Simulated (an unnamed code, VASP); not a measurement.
# Sc2CS2: VASP beside the unnamed code

```
Sc C S
1.0
     3.46626    0.00000    0.00000
    -1.73313    3.00187    0.00000
     0.00000    0.00000   36.32043
Sc C S
2 1 2
Direct
  0.33333 0.66667 0.50477
  0.66667 0.33333 0.43134
  0.00000 0.00000 0.46806
  0.66667 0.33333 0.54511
  0.33333 0.66667 0.39100
```

The cell was built by a generator and needn't be a form met in nature.

Alike in both runs: functional PBE; dispersion D3(BJ); k mesh 12 × 12 × 1; occupations gaussian, width 0.1 eV; no spin polarisation.

The unnamed code relaxed the structure, and its values are those at the end. VASP's run is a single point on that final structure, the one shown.

```csv
,VASP,unnamed code
version,VASP 6.6.1,unnamed code
potentials or method,"VASP PAW PBE potentials, release 64 (Sc_sv, C, S)","scalar-relativistic, plane waves, PAW"
plane-wave cutoff (eV),520,420
valence electrons in the cell,38,38
```

```tsv
	VASP	unnamed code	unnamed code less VASP
gap on the k mesh at the Fermi level (eV)	none	none	-
rms of the force components (eV/Å)	0.012	0.000	-0.0121
```

A gap of «none» marks a metal or a gap that the smearing closes. With one functional, cell and mesh, what is left measures potentials, basis and numerics. The unnamed code warned: «slab_cell_height_set».
